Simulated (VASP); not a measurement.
```
Sn
1.0
    0.00000     3.30691     3.30691
    3.30691     0.00000     3.30691
    3.30691     3.30691     0.00000
Sn
2
Direct
  0.00000   0.00000   0.00000
  0.25000   0.25000   0.25000
```

These are PBE GGA with D3 dispersion (zero damping), VASP's PBE PAW potentials (set 64) (plane waves; VASP 6.6.1) values and carry that method's errors. Run without spin–orbit coupling, which would split some of the degenerate levels, with 520 eV cut-off, Gaussian smearing of 0.050 eV, potentials Sn_d.

**Question.** Give the energies of bands 12 to 17 at the high-symmetry points, in eV from the Fermi level.

**Answer.** 
```
band      Γ      X      U      L      W
----  -----  -----  -----  -----  -----
12    -1.03  -7.33  -6.87  -6.10  -7.28
13     0.08  -2.29  -3.12  -1.04  -2.81
14     0.08  -2.29  -1.95  -1.04  -2.81
15     0.08   0.88   1.12  -0.12   3.25
16     2.15   0.88   3.27   3.20   3.25
17     2.15   7.36   5.52   3.20   4.01
```

It has no gap at this level: it comes out as a metal or semimetal.

The compound is Sn in the diamond structure, grey tin, stable below 13 °C. It was relaxed first, which changed the volume by +6 %.
